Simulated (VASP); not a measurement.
Consider the following.

```yaml
crystal:
  lattice:
    - [0.00000, 2.86715, 2.86715]
    - [2.86715, 0.00000, 2.86715]
    - [2.86715, 2.86715, 0.00000]
  atoms:
    - { symbol: Zn, position: [0.00000, 0.00000, 0.00000] }
    - { symbol: Se, position: [0.25000, 0.25000, 0.25000] }
```

All values below come from PBE GGA, VASP's PBE PAW potentials (set 64) (plane waves; VASP). Settings: 480 eV cut-off, 8×8×8 Γ-centred mesh, Gaussian smearing of 0.050 eV, potentials Zn Se.

Each row applies one change to this cell, which was relaxed at other settings and keeps the small stress of the first row; at a fixed cut-off the stress holds a Pulay part, so it need not integrate to ΔE exactly. Stress is in GPa, positive when the cell is compressed; gaps are those on the k-mesh, and 0.00 means metallic.

```json
[
 {"change": "none", "ΔE (meV/atom)": "0.0", "σxx": "0.15", "σyy": "0.15", "σzz": "0.15", "largest shear component, with its sign (GPa)": "0.00", "gap (eV)": "1.15"},
 {"change": "isotropic strain of +2.0 %", "ΔE (meV/atom)": "12.7", "σxx": "-2.84", "σyy": "-2.84", "σzz": "-2.84", "largest shear component, with its sign (GPa)": "0.00", "gap (eV)": "0.92"},
 {"change": "biaxial strain of -3.0 % in the xz plane", "ΔE (meV/atom)": "…", "σxx": "…", "σyy": "…", "σzz": "…", "largest shear component, with its sign (GPa)": "…", "gap (eV)": "…"},
 {"change": "shear strain γ_xy = -1.5 % with the ions relaxed", "ΔE (meV/atom)": "0.6", "σxx": "0.14", "σyy": "0.14", "σzz": "0.14", "largest shear component, with its sign (GPa)": "0.56", "gap (eV)": "1.11"},
 {"change": "uniaxial strain of +1.5 % along z", "ΔE (meV/atom)": "1.0", "σxx": "-0.51", "σyy": "-0.51", "σzz": "-1.03", "largest shear component, with its sign (GPa)": "0.00", "gap (eV)": "1.07"},
 {"change": "isotropic strain of -1.0 %", "ΔE (meV/atom)": "…", "σxx": "…", "σyy": "…", "σzz": "…", "largest shear component, with its sign (GPa)": "…", "gap (eV)": "…"},
 {"change": "biaxial strain of -2.0 % in the xy plane", "ΔE (meV/atom)": "8.8", "σxx": "2.92", "σyy": "2.92", "σzz": "2.21", "largest shear component, with its sign (GPa)": "0.00", "gap (eV)": "1.28"}
]
```

Problem. What belongs in the gaps?

Solution. 
- biaxial strain of -3.0 % in the xz plane, ΔE (meV/atom): 19.4
- biaxial strain of -3.0 % in the xz plane, σxx: 4.49
- biaxial strain of -3.0 % in the xz plane, σyy: 3.42
- biaxial strain of -3.0 % in the xz plane, σzz: 4.49
- biaxial strain of -3.0 % in the xz plane, largest shear component, with its sign (GPa): 0.00
- biaxial strain of -3.0 % in the xz plane, gap (eV): 1.35
- isotropic strain of -1.0 %, ΔE (meV/atom): 4.7
- isotropic strain of -1.0 %, σxx: 2.00
- isotropic strain of -1.0 %, σyy: 2.00
- isotropic strain of -1.0 %, σzz: 2.00
- isotropic strain of -1.0 %, largest shear component, with its sign (GPa): 0.00
- isotropic strain of -1.0 %, gap (eV): 1.27

Failed runs are left out, and for metals the shear rows, which the mesh's noise covers.

The compound is ZnSe in the zinc blende structure.
